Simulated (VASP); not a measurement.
# NbAs2 under strain, part 2 of 4

Aim: follow the pressure of NbAs2 through compression, expansion and shear. All runs use LDA. Left out of this account: 1 further run (self-consistent run: a reference on another mesh). The start is a cell from a database of measured crystal structures.

VASP 6.6.1; LDA; plane waves and PAW (Nb_sv, As).

Still holding for the runs below: Spin-orbit coupling is off here; it would split degenerate levels.

So far, pressure (GPa): step 2 (bands, cell as listed) -4.92.

The database entry behind the starting cell differs from later determinations by our own check (b about 0.4 % long), so it need not match the best structure at ambient conditions.

### Step 3. Bands, volume times 1.04

The cell is expanded evenly, with fractional positions held.

Input file INCAR:

```
SYSTEM = NbAs2
PREC = Accurate
ENCUT = 400
EDIFF = 1E-06
NELM = 100
ISMEAR = -1
SIGMA = 0.05
LREAL = .FALSE.
ALGO = Normal
GGA = CA
NBANDS = 39
LASPH = .TRUE.
LORBIT = 11
LWAVE = .FALSE.
LCHARG = .FALSE.
KPAR = 4
```

Input file POSCAR:

```
NbAs2
1.0
    0.0000000000     -3.4406893354      0.0000000000
   -4.7456386475      1.7203446677      0.0000000000
   -0.8642959911      1.7203446677     -6.8826549274
Nb As
2 4
Direct
    0.8426000000      0.8817000000      0.8035000000
    0.1574000000      0.1183000000      0.1965000000
    0.5941000000      0.2966000000      0.8916000000
    0.4059000000      0.7034000000      0.1084000000
    0.1400000000      0.7520000000      0.5280000000
    0.8600000000      0.2480000000      0.4720000000
```

Input file KPOINTS:

```
Automatic mesh
0
Gamma
10 10 10
0 0 0
```

Input file KPOINTS_OPT:

```
Line mode
16
Line-mode
Reciprocal
  0.00000000  -0.50000000   0.00000000 X
  0.00000000   0.00000000   0.00000000 GAMMA

  0.00000000   0.00000000   0.00000000 GAMMA
  0.00000000   0.00000000  -0.50000000 Y

  0.00000000  -0.50000000  -0.50000000 L
  0.00000000   0.00000000   0.00000000 GAMMA

  0.00000000   0.00000000   0.00000000 GAMMA
  0.50000000   0.00000000   0.00000000 Z

  0.50000000  -0.50000000   0.00000000 N
  0.00000000   0.00000000   0.00000000 GAMMA

  0.00000000   0.00000000   0.00000000 GAMMA
  0.50000000   0.00000000  -0.50000000 M

  0.50000000  -0.50000000  -0.50000000 R
  0.00000000   0.00000000   0.00000000 GAMMA
```

The projector-augmented-wave data sets are Nb_sv and As (LDA family, release 64).

Launch:

```console
> mpirun -np 4 vasp_std
```

Log:

```text
[... set-up lines as in an earlier step ...]
 entering main loop
       N       E                     dE             d eps       ncg     rms          rms(c)
DAV:   1     0.325246844330E+03    0.32525E+03   -0.19047E+04 22244   0.912E+02
DAV:   2    -0.205806426553E+02   -0.34583E+03   -0.32862E+03 29899   0.343E+02
DAV:   3    -0.471103782553E+02   -0.26530E+02   -0.25996E+02 35440   0.732E+01
DAV:   4    -0.494928896580E+02   -0.23825E+01   -0.23581E+01 36540   0.178E+01
DAV:   5    -0.495355325422E+02   -0.42643E-01   -0.42634E-01 32492   0.245E+00    0.112E+01
DAV:   6    -0.478508544565E+02    0.16847E+01   -0.51618E+00 34641   0.150E+01    0.414E+00
DAV:   7    -0.475238931924E+02    0.32696E+00   -0.91893E-01 33887   0.633E+00    0.284E+00
DAV:   8    -0.474635716095E+02    0.60322E-01   -0.15038E-01 30796   0.223E+00    0.578E-01
DAV:   9    -0.474620098452E+02    0.15618E-02   -0.16745E-02 29161   0.598E-01    0.277E-01
DAV:  10    -0.474616554998E+02    0.35435E-03   -0.21378E-03 33539   0.289E-01    0.799E-02
DAV:  11    -0.474616573302E+02   -0.18304E-05   -0.23150E-04 30691   0.868E-02    0.272E-02
DAV:  12    -0.474616548098E+02    0.25204E-05   -0.24018E-05 30193   0.266E-02    0.713E-03
DAV:  13    -0.474616546996E+02    0.11020E-06   -0.25215E-06 21002   0.101E-02
   1 F= -.47461655E+02 E0= -.47458875E+02  d E =-.555938E-02
 Start KPOINTS_OPT (optional k-point list driver)
k-point batch [1-112\112]
       N       E                     dE             ncg
DAV:   1     0.151954568018E+05   -0.60470E+05     8952
DAV:   2    -0.241636940064E+05   -0.39359E+05    11808
DAV:   3    -0.272836929408E+05   -0.31200E+04    13856
DAV:   4    -0.275757175648E+05   -0.29202E+03    14500
DAV:   5    -0.275815137905E+05   -0.57962E+01    12311
DAV:   6    -0.275816232025E+05   -0.10941E+00    12793
DAV:   7    -0.275816262293E+05   -0.30268E-02    12550
DAV:   8    -0.275816263065E+05   -0.77170E-04    12044
DAV:   9    -0.275816263082E+05   -0.16491E-05     7200
DAV:  10    -0.275816263087E+05   -0.52543E-06     6846
```

The job ended after 2.1 min (4 MPI ranks of Intel Xeon Platinum 8488C (Sapphire Rapids), shared host; peak memory 4.2 GiB; 8.6 min of CPU time).

Parts of OUTCAR (step 3):

```text
  LATTYP: Found a base centered monoclinic cell.
 ALAT       =     9.4912772950
 B/A-ratio  =     0.3625106746
 C/A-ratio  =     0.8325149445
 COS(beta)  =    -0.4912078347

The static configuration has the point symmetry C_2h.

 Found    282 irreducible k-points:

   dimension x,y,z NGX =    24 NGY =   36 NGZ =   48
   dimension x,y,z NGXF=    48 NGYF=   72 NGZF=   96

   ENCUT  =  400.0 eV  29.40 Ry    5.42 a.u.   5.61  8.23 11.65*2*pi/ulx,y,z

   NELECT =      46.0000    total number of electrons

 E-fermi :   7.7037

 k-point     1 :       0.0000    0.0000    0.0000
  band No.  band energies     occupation
    ...
     19       6.0303      2.00000
     20       6.0379      2.00000
     21       6.6641      2.00000
     22       6.8855      2.00000
     23       7.5207      1.94980
     24       8.4671      0.00000
     25       8.8001      0.00000
     26       9.5444      0.00000
     27      10.3957      0.00000
     28      10.4917      0.00000
    ...

 k-point     2 :       0.1000    0.0000    0.0000
  band No.  band energies     occupation
    ...
     19       5.9784      2.00000
     20       5.9998      2.00000
     21       6.4651      2.00000
     22       6.5986      2.00000
     23       7.4795      1.97765
     24       8.6175      0.00000
     25       9.0652      0.00000
     26       9.1949      0.00000
     27      10.0262      0.00000
     28      10.5138      0.00000
    ...

  Total       -6.8239169     -6.6295867     -7.0559975      0.0000000      0.0000000     -0.0719077
  in kB      -97.2855167    -94.5150380   -100.5941857      0.0000000      0.0000000     -1.0251551
  external PRESSURE =     -97.4649135 kB  Pullay stress =       0.0000000 kB

  energy-cutoff  :      400.00
  volume of cell :      112.38
      direct lattice vectors                 reciprocal lattice vectors
     0.000000000 -3.440689335  0.000000000    -0.105359897 -0.290639434 -0.059415715
    -4.745638647  1.720344668  0.000000000    -0.210719794  0.000000000  0.026461340
    -0.864295991  1.720344668 -6.882654927     0.000000000  0.000000000 -0.145292770

 POSITION                                       TOTAL-FORCE (eV/Angst)
 -----------------------------------------------------------------------------------
     -4.87869      0.00000     -5.53021        -0.074445      0.000000     -0.082665
     -0.73124     -0.00000     -1.35244         0.074445     -0.000000      0.082665
     -2.17816      0.00000     -6.13658         0.229599      0.000000     -0.270530
     -3.43177     -0.00000     -0.74608        -0.229599     -0.000000      0.270530
     -4.02507      1.72034     -3.63404        -0.318550      0.000000     -0.125770
     -1.58487     -1.72034     -3.24861         0.318550     -0.000000      0.125770
 -----------------------------------------------------------------------------------
    total drift:                                0.000000     -0.000000      0.000000

  FREE ENERGIE OF THE ION-ELECTRON SYSTEM (eV)
  ---------------------------------------------------
  free  energy   TOTEN  =       -47.4616546996 eV

  energy  without entropy=      -47.4560953219  energy(sigma->0) =      -47.45887501

 total charge
# of ion       s       p       d       tot
------------------------------------------
    1        2.155   6.009   2.456  10.620
    2        2.155   6.009   2.456  10.620
    3        1.236   1.499   0.050   2.785
    4        1.236   1.499   0.050   2.785
    5        1.246   1.477   0.056   2.779
    6        1.246   1.477   0.056   2.779
--------------------------------------------------
tot          9.272  17.972   5.124  32.368

[... 2 parts as in an earlier step ...]

[... 7 further parts left out ...]
```

This step gave:

| Quantity | Value |
| --- | --- |
| free energy (TOTEN) | -47.46 eV |
| energy at zero smearing | -47.46 eV |
| Fermi energy | 7.704 eV |
| pressure | -9.746 GPa |

The electronic bands at the labelled points (eV, zero at the Fermi level; # counts the bands kept):

```
          point     #9    #10    #11    #12   #13   #14   #15   #16
              X  -0.89  -0.76  -0.67   0.07  0.52  1.10  1.23  1.89
0.47 of the way  -1.48  -0.98  -0.57  -0.56  0.78  1.25  1.65  2.12
              Γ  -1.67  -1.04  -0.82  -0.18  0.76  1.10  1.84  2.69
0.53 of the way  -1.52  -0.84  -0.77  -0.66  0.79  1.43  1.59  2.51
              Y  -1.65  -1.26  -0.58  -0.19  0.06  1.96  1.98  2.03
      jump to L  -0.86  -0.78  -0.21  -0.12  0.49  0.72  1.74  2.09
0.53 of the way  -1.27  -1.23  -0.94  -0.52  0.93  1.37  1.59  1.65
              Γ  -1.67  -1.04  -0.82  -0.18  0.76  1.10  1.84  2.69
0.47 of the way  -1.89  -1.52  -1.40  -0.62  0.83  1.22  1.82  2.19
              Z  -2.08  -1.76  -1.36  -0.98  1.39  1.88  2.13  2.40
      jump to N  -1.80  -1.66  -1.34  -0.68  0.48  1.21  1.86  2.38
0.53 of the way  -1.96  -1.62  -1.20  -0.88  0.82  1.07  1.80  2.14
              Γ  -1.67  -1.04  -0.82  -0.18  0.76  1.10  1.84  2.69
0.53 of the way  -2.08  -1.64  -1.27  -0.95  0.77  1.08  1.85  2.12
              M  -1.80  -1.66  -1.34  -0.68  0.48  1.21  1.86  2.38
      jump to R  -2.08  -1.76  -1.36  -0.98  1.39  1.88  2.13  2.40
0.47 of the way  -2.01  -1.58  -1.47  -0.76  0.89  1.27  1.85  2.20
              Γ  -1.67  -1.04  -0.82  -0.18  0.76  1.10  1.84  2.69
```

Of the projections kept (Nb, As), the largest for each band there; the rest of the weight can lie on other orbitals:

```
point       #9      #10      #11      #12      #13      #14      #15      #16
    X  Nb 0.65  As 0.67  Nb 0.55  Nb 0.73  Nb 0.85  As 0.55  As 0.64  Nb 0.56
    Γ  Nb 0.56  Nb 0.66  Nb 0.52  As 0.60  Nb 0.92  Nb 0.74  As 0.85  Nb 0.75
    Y  Nb 0.54  Nb 0.70  As 0.66  Nb 0.55  Nb 0.63  Nb 0.65  Nb 0.75  Nb 0.73
    L  Nb 0.70  As 0.91  Nb 0.71  Nb 0.65  Nb 0.79  Nb 0.95  As 0.94  As 0.56
    Γ  Nb 0.56  Nb 0.66  Nb 0.52  As 0.60  Nb 0.92  Nb 0.74  As 0.85  Nb 0.75
    Z  Nb 0.59  Nb 0.59  Nb 0.64  As 0.51  Nb 0.74  As 0.66  Nb 0.73  Nb 0.78
```

Force by atom:

```
atom  x (eV/Å)  y (eV/Å)  z (eV/Å)   size
 Nb1    -0.074     0.000    -0.083  0.111
 Nb2     0.074     0.000     0.083  0.111
 As3     0.230     0.000    -0.271  0.355
 As4    -0.230     0.000     0.271  0.355
 As5    -0.319     0.000    -0.126  0.342
 As6     0.319     0.000     0.126  0.342
```

 The pressure is -9.75 GPa.

For the pressure, step 2 gave -4.92 GPa; this run, with cell volume +4.0 %, gives -9.75 GPa.

### Step 4. Bands, volume times 1.08

The cell is expanded evenly, with fractional positions held.

INCAR is that of step 3.

Edit POSCAR of step 3 so:

```diff
@@ -2,5 +2,5 @@
 1.0
-    0.0000000000     -3.4406893354      0.0000000000
-   -4.7456386475      1.7203446677      0.0000000000
-   -0.8642959911      1.7203446677     -6.8826549274
+    0.0000000000     -3.4842469889      0.0000000000
+   -4.8057164005      1.7421234945      0.0000000000
+   -0.8752376082      1.7421234945     -6.9697863914
 Nb As
```

KPOINTS is that of step 3.

Input file KPOINTS_OPT:

```
Line mode
16
Line-mode
Reciprocal
  0.00000000   0.50000000   0.00000000 X
  0.00000000   0.00000000   0.00000000 GAMMA

  0.00000000   0.00000000   0.00000000 GAMMA
  0.00000000   0.00000000   0.50000000 Y

  0.00000000   0.50000000   0.50000000 L
  0.00000000   0.00000000   0.00000000 GAMMA

  0.00000000   0.00000000   0.00000000 GAMMA
  0.50000000  -0.50000000  -0.50000000 Z

  0.50000000   0.00000000  -0.50000000 N
  0.00000000   0.00000000   0.00000000 GAMMA

  0.00000000   0.00000000   0.00000000 GAMMA
  0.50000000  -0.50000000   0.00000000 M

  0.50000000   0.00000000   0.00000000 R
  0.00000000   0.00000000   0.00000000 GAMMA
```

Launch:

```console
> mpirun -np 4 vasp_std
```

Log:

```text
[... set-up lines as in an earlier step ...]
 entering main loop
       N       E                     dE             d eps       ncg     rms          rms(c)
DAV:   1     0.321617268125E+03    0.32162E+03   -0.19049E+04 22404   0.909E+02
DAV:   2    -0.205582913894E+02   -0.34218E+03   -0.32560E+03 30037   0.340E+02
DAV:   3    -0.469581916545E+02   -0.26400E+02   -0.25868E+02 34888   0.725E+01
DAV:   4    -0.493614920292E+02   -0.24033E+01   -0.23775E+01 36649   0.181E+01
DAV:   5    -0.494041438657E+02   -0.42652E-01   -0.42642E-01 32464   0.242E+00    0.108E+01
DAV:   6    -0.476283628534E+02    0.17758E+01   -0.58988E+00 34531   0.157E+01    0.419E+00
DAV:   7    -0.472172154078E+02    0.41115E+00   -0.10882E+00 34289   0.698E+00    0.273E+00
DAV:   8    -0.471530854814E+02    0.64130E-01   -0.17095E-01 30787   0.231E+00    0.583E-01
DAV:   9    -0.471512995531E+02    0.17859E-02   -0.17827E-02 28926   0.613E-01    0.283E-01
DAV:  10    -0.471509001750E+02    0.39938E-03   -0.22686E-03 32511   0.299E-01    0.778E-02
DAV:  11    -0.471508936684E+02    0.65066E-05   -0.27378E-04 31004   0.961E-02    0.295E-02
DAV:  12    -0.471508907398E+02    0.29286E-05   -0.29284E-05 30245   0.323E-02    0.738E-03
DAV:  13    -0.471508905722E+02    0.16755E-06   -0.32432E-06 21870   0.121E-02
   1 F= -.47150891E+02 E0= -.47147977E+02  d E =-.582709E-02
 Start KPOINTS_OPT (optional k-point list driver)
k-point batch [1-112\112]
       N       E                     dE             ncg
DAV:   1     0.125148421883E+05   -0.62006E+05     9000
DAV:   2    -0.265918064177E+05   -0.39107E+05    11887
DAV:   3    -0.296986022808E+05   -0.31068E+04    13800
DAV:   4    -0.299881574020E+05   -0.28956E+03    14327
DAV:   5    -0.299939756170E+05   -0.58182E+01    12382
DAV:   6    -0.299940946520E+05   -0.11904E+00    12777
DAV:   7    -0.299940974738E+05   -0.28218E-02    12342
DAV:   8    -0.299940975718E+05   -0.98036E-04    12062
DAV:   9    -0.299940975733E+05   -0.14616E-05     7497
DAV:  10    -0.299940975738E+05   -0.52096E-06     6974
```

Wall time 3.3 min (4 MPI ranks); peak memory 4.3 GiB.

OUTCAR, selected parts (step 4):

```text
  LATTYP: Found a base centered monoclinic cell.
 ALAT       =     9.6114328010
 B/A-ratio  =     0.3625106746
 C/A-ratio  =     0.8325149445
 COS(beta)  =    -0.4912078347

The static configuration has the point symmetry C_2h.

 Found    282 irreducible k-points:

   ENCUT  =  400.0 eV  29.40 Ry    5.42 a.u.   5.68  8.34 11.80*2*pi/ulx,y,z

   NELECT =      46.0000    total number of electrons

 E-fermi :   7.2501

 k-point     1 :       0.0000    0.0000    0.0000
  band No.  band energies     occupation
    ...
     19       5.6561      2.00000
     20       5.6638      2.00000
     21       6.2648      2.00000
     22       6.4680      2.00000
     23       7.0578      1.95812
     24       7.9980      0.00000
     25       8.2698      0.00000
     26       9.0133      0.00000
     27       9.8042      0.00000
     28       9.9105      0.00000
    ...

 k-point     2 :       0.1000    0.0000    0.0000
  band No.  band energies     occupation
    ...
     19       5.5954      2.00000
     20       5.6222      2.00000
     21       6.0782      2.00000
     22       6.1965      2.00000
     23       7.0128      1.98277
     24       8.1392      0.00000
     25       8.5276      0.00000
     26       8.6611      0.00000
     27       9.4436      0.00000
     28       9.9339      0.00000
    ...

  Total      -10.0784087     -9.3509599    -10.2581894      0.0000000      0.0000000     -0.0824519
  in kB     -138.3617378   -128.3749345   -140.8298628      0.0000000      0.0000000     -1.1319435
  external PRESSURE =    -135.8555117 kB  Pullay stress =       0.0000000 kB

  energy-cutoff  :      400.00
  volume of cell :      116.70
      direct lattice vectors                 reciprocal lattice vectors
     0.000000000 -3.484246989  0.000000000    -0.104042760 -0.287006060 -0.058672941
    -4.805716400  1.742123494  0.000000000    -0.208085521  0.000000000  0.026130539
    -0.875237608  1.742123494 -6.969786391     0.000000000  0.000000000 -0.143476420

 POSITION                                       TOTAL-FORCE (eV/Angst)
 -----------------------------------------------------------------------------------
     -4.94045      0.00000     -5.60022        -0.119819      0.000000     -0.074914
     -0.74050      0.00000     -1.36956         0.119819     -0.000000      0.074914
     -2.20574      0.00000     -6.21426         0.350794     -0.000000     -0.387038
     -3.47522      0.00000     -0.75552        -0.350794      0.000000      0.387038
     -4.07602      1.74212     -3.68005        -0.392074      0.000000     -0.152786
     -1.60493     -1.74212     -3.28974         0.392074     -0.000000      0.152786
 -----------------------------------------------------------------------------------
    total drift:                                0.000000     -0.000000      0.000000

  FREE ENERGIE OF THE ION-ELECTRON SYSTEM (eV)
  ---------------------------------------------------
  free  energy   TOTEN  =       -47.1508905722 eV

  energy  without entropy=      -47.1450634837  energy(sigma->0) =      -47.14797703

 total charge
# of ion       s       p       d       tot
------------------------------------------
    1        2.151   6.001   2.420  10.571
    2        2.151   6.001   2.420  10.571
    3        1.238   1.475   0.045   2.758
    4        1.238   1.475   0.045   2.758
    5        1.248   1.454   0.051   2.752
    6        1.248   1.454   0.051   2.752
--------------------------------------------------
tot          9.273  17.859   5.032  32.163

[... 3 parts as in an earlier step ...]

[... 7 further parts left out ...]
```

This step gave:

```yaml
free_energy_toten: -47.15 eV
energy_at_zero_smearing: -47.15 eV
fermi_energy: 7.250 eV
pressure: -13.59 GPa
```

The electronic bands at the labelled points (eV, zero at the Fermi level; # counts the bands kept):

```
          point     #9    #10    #11    #12   #13   #14   #15   #16
              X  -0.86  -0.75  -0.65   0.07  0.51  1.01  1.15  1.81
0.53 of the way  -1.43  -0.96  -0.62  -0.49  0.77  1.15  1.66  2.01
              Γ  -1.59  -0.99  -0.78  -0.19  0.75  1.02  1.76  2.55
0.53 of the way  -1.45  -0.82  -0.73  -0.66  0.76  1.34  1.53  2.35
              Y  -1.57  -1.21  -0.58  -0.17  0.06  1.84  1.87  1.91
      jump to L  -0.81  -0.75  -0.19  -0.12  0.47  0.70  1.63  1.97
0.47 of the way  -1.18  -1.17  -0.79  -0.58  0.90  1.30  1.39  1.49
              Γ  -1.59  -0.99  -0.78  -0.19  0.75  1.02  1.76  2.55
0.53 of the way  -1.92  -1.52  -1.39  -0.74  0.85  1.22  1.75  2.07
              Z  -1.99  -1.68  -1.29  -0.94  1.33  1.78  2.03  2.28
      jump to N  -1.76  -1.58  -1.31  -0.65  0.46  1.16  1.78  2.25
0.53 of the way  -1.89  -1.55  -1.14  -0.85  0.78  1.04  1.69  2.01
              Γ  -1.59  -0.99  -0.78  -0.19  0.75  1.02  1.76  2.55
0.53 of the way  -2.00  -1.57  -1.21  -0.92  0.74  1.04  1.74  1.99
              M  -1.76  -1.58  -1.31  -0.65  0.46  1.16  1.78  2.25
      jump to R  -1.99  -1.68  -1.29  -0.94  1.33  1.78  2.03  2.28
0.53 of the way  -1.82  -1.46  -1.33  -0.61  0.79  1.17  1.72  2.06
              Γ  -1.59  -0.99  -0.78  -0.19  0.75  1.02  1.76  2.55
```

Of the projections kept (Nb, As), the largest for each band there; the rest of the weight can lie on other orbitals:

```
point       #9      #10      #11      #12      #13      #14      #15      #16
    X  Nb 0.62  As 0.63  Nb 0.57  Nb 0.73  Nb 0.85  As 0.54  As 0.63  Nb 0.57
    Γ  Nb 0.57  Nb 0.69  Nb 0.53  As 0.60  Nb 0.93  Nb 0.76  As 0.86  Nb 0.80
    Y  Nb 0.54  Nb 0.73  As 0.66  Nb 0.55  Nb 0.64  Nb 0.76  Nb 0.65  Nb 0.75
    L  Nb 0.71  As 0.91  Nb 0.71  Nb 0.65  Nb 0.79  Nb 0.96  As 0.92  As 0.55
    Γ  Nb 0.57  Nb 0.69  Nb 0.53  As 0.60  Nb 0.93  Nb 0.76  As 0.86  Nb 0.80
    Z  Nb 0.59  Nb 0.59  Nb 0.64  Nb 0.50  Nb 0.75  As 0.63  Nb 0.74  Nb 0.79
```

Force by atom:

```
atom  x (eV/Å)  y (eV/Å)  z (eV/Å)   size
 Nb1    -0.120     0.000    -0.075  0.141
 Nb2     0.120     0.000     0.075  0.141
 As3     0.351     0.000    -0.387  0.522
 As4    -0.351     0.000     0.387  0.522
 As5    -0.392     0.000    -0.153  0.421
 As6     0.392     0.000     0.153  0.421
```

 The pressure is -13.59 GPa.

For the pressure, step 2 gave -4.92 GPa; this run, with cell volume +8.0 %, gives -13.6 GPa.

(Continued in part 3 of 4.)

[Lines on the potential files, build, host, timing and source positions are cut from VASP's logs without a mark.]

[Logs are printed without paths, hosts, clocks, repeated set-up lines and the standing remarks that a program may print on its own settings, such as how far it seeks lower states.]

[Hosts, paths, dates, database ids (printed as entryN), source tags and the programs' standing remarks are cut or masked in the printed files.]

[A measured line is paired with the nearest computed mode of its activity, which favours agreement.]

[In band tables of VASP the shares of atoms and orbitals are scaled to a sum of 1 inside the atoms' spheres.]
